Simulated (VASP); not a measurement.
# BaFeO3 (Pm-3m) in VASP: single point with PBEsol+U

Aim: the single point of BaFeO3 with PBEsol+U.

All numbers are computed with VASP 6.6.1; they aren't measurements. Logs are shortened: lines on timing, memory, paths and dates and some standing lists are left out, and cuts for length are marked.

### Step 1. The cell of the first run

The structure is cubic, space group Pm-3m (No. 221). Conventional cell: a = 3.958 Å, b = 3.958 Å, c = 3.958 Å, α = 90.00°, β = 90.00°, γ = 90.00°. Fe (site symmetry m-3m) has 6 O at 1.98 Å within 2.6 Å. Within 2.6 Å of O (site symmetry 4/mmm) lie 2 Fe at 1.98 Å. Ba (site symmetry m-3m) has 12 O at 2.80 Å and 8 Fe at 3.43 Å within 3.7 Å.

### Step 2. Single point, PBEsol+U, collinear spin, ferromagnetic start

Input file INCAR:

```
PREC = Accurate ; ENCUT = 700
EDIFF = 1E-6 ; ISMEAR = -1
SIGMA = 0.0202 ; LREAL = False
LASPH = True ; NELM = 200
ALGO = Normal ; ISIF = 2
LWAVE = False ; LCHARG = False
ISPIN = 2 ; MAGMOM = 3.5 0 0 0 0
LORBIT = 11 ; LMAXMIX = 4
LDAU = True ; LDAUTYPE = 2
LDAUL = 2 -1 -1 ; LDAUU = 1.61 0 0
LDAUJ = 0 0 0 ; LDAUPRINT = 1
GGA = PS ; NBANDS = 34
GGA_COMPAT = False
```

Input file KPOINTS:

```
regular mesh
0
Gamma
  5 5 5
```

Input file POSCAR:

```
BaFeO3
1.0
    3.9576076700      0.0000000000      0.0000000000
    0.0000000000      3.9576076700      0.0000000000
    0.0000000000      0.0000000000      3.9576076700
Fe O Ba
1 3 1
Direct
    0.0000000000      0.0000000000      0.0000000000
    0.5000000000      0.0000000000      0.0000000000
    0.0000000000      0.5000000000      0.0000000000
    0.0000000000      0.0000000000      0.5000000000
    0.5000000000      0.5000000000      0.5000000000
```

Potentials or basis: VASP PAW PBE potentials, release 64 (Fe_sv, O, Ba_sv).

Launch:

```
$ cat potpaw_PBE.64/Fe_sv/POTCAR potpaw_PBE.64/O/POTCAR potpaw_PBE.64/Ba_sv/POTCAR > POTCAR
$ mpirun -np 1 vasp_std > vasp.out
```

OUTCAR:

```text
PREC = Accurate
   ENCUT = 700
   EDIFF = 1E-6
   ISMEAR = -1
   LREAL = False
   LASPH = True
   NELM = 200
   ISIF = 2
   ISPIN = 2
   LORBIT = 11
   GGA = PS

 ion  position               nearest neighbor table
   1  0.000  0.000  0.000-   2 1.98   3 1.98   4 1.98   4 1.98   3 1.98   2 1.98   5 3.43   5 3.43
                             5 3.43   5 3.43   5 3.43   5 3.43   5 3.43   5 3.43
   2  0.500  0.000  0.000-   1 1.98   1 1.98   5 2.80   5 2.80   5 2.80   5 2.80
   3  0.000  0.500  0.000-   1 1.98   1 1.98   5 2.80   5 2.80   5 2.80   5 2.80
   4  0.000  0.000  0.500-   1 1.98   1 1.98   5 2.80   5 2.80   5 2.80   5 2.80
   5  0.500  0.500  0.500-   2 2.80   3 2.80   4 2.80   2 2.80   3 2.80   2 2.80   4 2.80   2 2.80
                             3 2.80   4 2.80   3 2.80   4 2.80   1 3.43   1 3.43   1 3.43   1 3.43

  LATTYP: Found a simple cubic cell.
 ALAT       =     3.9576076700

  Lattice vectors:

 A1 = (   3.9576076700,   0.0000000000,   0.0000000000)
 A2 = (   0.0000000000,   3.9576076700,   0.0000000000)
 A3 = (   0.0000000000,   0.0000000000,   3.9576076700)

Analysis of symmetry for initial positions (statically):
=====================================================================
 Subroutine PRICEL returns:
 Original cell was already a primitive cell.

 Routine SETGRP: Setting up the symmetry group for a
 simple cubic supercell.

 Subroutine GETGRP returns: Found 48 space group operations
 (whereof 48 operations were pure point group operations)
 out of a pool of 48 trial point group operations.

The static configuration has the point symmetry O_h .

Analysis of symmetry for dynamics (positions and initial velocities):
=====================================================================
 Subroutine PRICEL returns:
 Original cell was already a primitive cell.

 Routine SETGRP: Setting up the symmetry group for a
 simple cubic supercell.

 Subroutine GETGRP returns: Found 48 space group operations
 (whereof 48 operations were pure point group operations)
 out of a pool of 48 trial point group operations.

The dynamic configuration has the point symmetry O_h .

Analysis of structural, dynamic, and magnetic symmetry:
=====================================================================
 Subroutine PRICEL returns:
 Original cell was already a primitive cell.

 Routine SETGRP: Setting up the symmetry group for a
[... 169 lines left out ...]
  o =  0.9140  v =  0.0000 -0.9510  0.0000 -0.3093  0.0000  0.0000  0.0000  0.0000  0.0000  0.0000      0.0000  0.0000  0.0000  0.0000  0.0000  0.0000  0.0000  0.0000  0.0000  0.0000
  o =  0.9140  v =  0.0000 -0.3093 -0.0000  0.9510  0.0000  0.0000  0.0000  0.0000  0.0000  0.0000      0.0000  0.0000  0.0000  0.0000  0.0000  0.0000  0.0000  0.0000  0.0000  0.0000

 number of electron      44.0000023 magnetization       3.8265405

 Free energy of the ion-electron system (eV)
  ---------------------------------------------------
  ext. energy  EPLUGINS =         0.00000000
  ---------------------------------------------------
  free energy    TOTEN  =       -35.43259039 eV

  energy without entropy =      -35.42840647  energy(sigma->0) =      -35.43049843

 E-fermi :   4.2061     XC(G=0): -11.7005

 val. band max:        4.1770398845   @ k =   0.2000   0.2000   0.2000
 cond. band min:       4.2083168514   @ k =   0.4000   0.0000   0.0000
 fundamental gap:      0.0312769669
 Fermi energy:         4.2060843377

 spin component 1

 k-point     1 :       0.0000    0.0000    0.0000
  band No.  band energies     occupation
      1     -86.0538      1.00000
      2     -52.1439      1.00000
      3     -52.1439      1.00000
      4     -52.1439      1.00000
      5     -20.7207      1.00000
      6     -13.5673      1.00000
[... 359 lines left out ...]
     33      18.0160      0.00000
     34      19.2566      0.00000
 Fermi energy:         4.2060843377

 spin component 2

 k-point     1 :       0.0000    0.0000    0.0000
  band No.  band energies     occupation
      1     -82.1224      1.00000
      2     -48.3104      1.00000
      3     -48.3104      1.00000
      4     -48.3104      1.00000
      5     -20.7030      1.00000
      6     -13.3351      1.00000
[... 359 lines left out ...]
     33      18.4934      0.00000
     34      19.6635      0.00000

------------------------ aborting loop because EDIFF is reached ----------------------------------------

  FORCE on cell =-STRESS in cart. coord.  units (eV):
  Direction    XX          YY          ZZ          XY          YZ          ZX
  --------------------------------------------------------------------------------------
  -------------------------------------------------------------------------------------
  Total       -1.7065406     -1.7065406     -1.7065406      0.0000000     -0.0000000      0.0000000
  in kB      -44.1091804    -44.1091804    -44.1091804      0.0000000     -0.0000000      0.0000000
  external PRESSURE =     -44.1091804 kB  Pullay stress =       0.0000000 kB

 VOLUME and BASIS-vectors are now :
 -----------------------------------------------------------------------------
  energy-cutoff  :      700.00
  volume of cell :       61.99
      direct lattice vectors                 reciprocal lattice vectors
     3.957607670  0.000000000  0.000000000     0.252677901  0.000000000  0.000000000
     0.000000000  3.957607670  0.000000000     0.000000000  0.252677901  0.000000000
     0.000000000  0.000000000  3.957607670     0.000000000  0.000000000  0.252677901

 POSITION                                       TOTAL-FORCE (eV/Angst)
 -----------------------------------------------------------------------------------
      0.00000      0.00000      0.00000         0.000000      0.000000      0.000000
      1.97880      0.00000      0.00000         0.000000      0.000000      0.000000
      0.00000      1.97880      0.00000         0.000000      0.000000      0.000000
      0.00000      0.00000      1.97880         0.000000      0.000000      0.000000
      1.97880      1.97880      1.97880         0.000000      0.000000      0.000000
 -----------------------------------------------------------------------------------
    total drift:                                0.000000      0.000000     -0.000000

  FREE ENERGIE OF THE ION-ELECTRON SYSTEM (eV)
  ---------------------------------------------------
  free  energy   TOTEN  =       -35.4325903939 eV

  energy  without entropy=      -35.4284064650  energy(sigma->0) =      -35.43049843

 total charge

# of ion       s       p       d       tot
------------------------------------------
    1        2.147   6.045   5.241  13.433
    2        1.558   3.389   0.000   4.947
    3        1.558   3.389   0.000   4.947
    4        1.558   3.389   0.000   4.947
    5        2.004   5.635   0.346   7.986
--------------------------------------------------
tot          8.826  21.846   5.587  36.259

 magnetization (x)

# of ion       s       p       d       tot
------------------------------------------
    1        0.015   0.011   3.208   3.233
    2        0.011   0.109   0.000   0.119
    3        0.011   0.109   0.000   0.119
    4        0.011   0.109   0.000   0.119
    5        0.002   0.008   0.007   0.016
--------------------------------------------------
tot          0.048   0.344   3.215   3.607
```

OSZICAR:

```text
N       E                     dE             d eps       ncg     rms          rms(c)
DAV:   1     0.613823860603E+03    0.61382E+03   -0.26288E+04  1360   0.175E+03
DAV:   2     0.116458976907E+02   -0.60218E+03   -0.56326E+03  1380   0.515E+02
DAV:   3    -0.450581320591E+02   -0.56704E+02   -0.55078E+02  1876   0.171E+02
DAV:   4    -0.472372486029E+02   -0.21791E+01   -0.21663E+01  1856   0.331E+01
DAV:   5    -0.472890441147E+02   -0.51796E-01   -0.51759E-01  1878   0.463E+00    0.277E+01
DAV:   6    -0.473244852702E+02   -0.35441E-01   -0.12725E+02  1788   0.103E+02    0.894E+01
DAV:   7    -0.356789893730E+02    0.11645E+02   -0.54135E+01  1688   0.101E+02    0.125E+01
DAV:   8    -0.354275085438E+02    0.25148E+00   -0.32309E+00  1638   0.207E+01    0.776E+00
DAV:   9    -0.355523447866E+02   -0.12484E+00   -0.91381E-01  2152   0.929E+00    0.783E+00
DAV:  10    -0.354404475867E+02    0.11190E+00   -0.22835E-01  1646   0.693E+00    0.397E+00
DAV:  11    -0.354457487444E+02   -0.53012E-02   -0.13593E-02  1738   0.901E-01    0.264E+00
DAV:  12    -0.354303273547E+02    0.15421E-01   -0.88910E-02  1654   0.466E+00    0.565E-01
DAV:  13    -0.354323890629E+02   -0.20617E-02   -0.69253E-03  1656   0.750E-01    0.374E-01
DAV:  14    -0.354327268172E+02   -0.33775E-03   -0.14724E-03  1878   0.441E-01    0.250E-01
DAV:  15    -0.354326382248E+02    0.88592E-04   -0.20135E-04  1850   0.193E-01    0.156E-01
DAV:  16    -0.354325871033E+02    0.51122E-04   -0.31567E-04  2022   0.223E-01    0.408E-02
DAV:  17    -0.354325906369E+02   -0.35336E-05   -0.22952E-05  1620   0.488E-02    0.245E-02
DAV:  18    -0.354325903939E+02    0.24298E-06   -0.24173E-06  1080   0.206E-02
   1 F= -.35432590E+02 E0= -.35430498E+02  d E =-.418393E-02  mag=     3.8269
```

Wall time 64 s (1 thread of Intel Xeon Platinum 8259CL at 2.50GHz (Skylake/Cascade Lake), shared host); peak memory 0.27 GiB.

Results:

- Free energy: -35.4326 eV
- Pressure: -4.4 GPa
- Net moment: 3.83 μB per cell
- Site moments: Fe +3.23; O +0.12; Ba +0.02 μB
- Valence electrons inside the program's atomic spheres: Fe 13.43; O 4.95; Ba 7.99

Levels at points of the mesh, in eV from the Fermi level:
Spin up:
```tsv
k point	band 21	band 22	band 23	band 24	band 25	band 26	band 27	band 28
(0.00, 0.00, 0.00)	-1.68	-1.68	-0.71	-0.71	-0.71	4.74	4.74	6.47
```
Spin down:
```csv
k point,band 16,band 17,band 18,band 19,band 20,band 21,band 22,band 23,band 24,band 25
"(0.00, 0.00, 0.00)",-1.35,-1.35,-0.47,-0.47,-0.47,-0.06,-0.06,-0.06,0.91,0.91
```

Eigenvalues of the final occupation matrices:
| site | spin | trace | eigenvalues |
| --- | --- | --- | --- |
| site 1 d | 1 | 4.24 | 0.75 0.75 0.91 0.91 0.91 |
| site 1 d | 2 | 1.03 | 0.19 0.19 0.19 0.23 0.23 |

Caveat: the cell stands under tension; the PAW data sets were made with another functional, which shifts forces and pressure a little; spin-orbit coupling is left out, which moves the levels of the heavy elements; a cell with one magnetic atom can't hold antiferromagnetic order, which such compounds often take. The state reached can hang on the start; a lower one may exist.
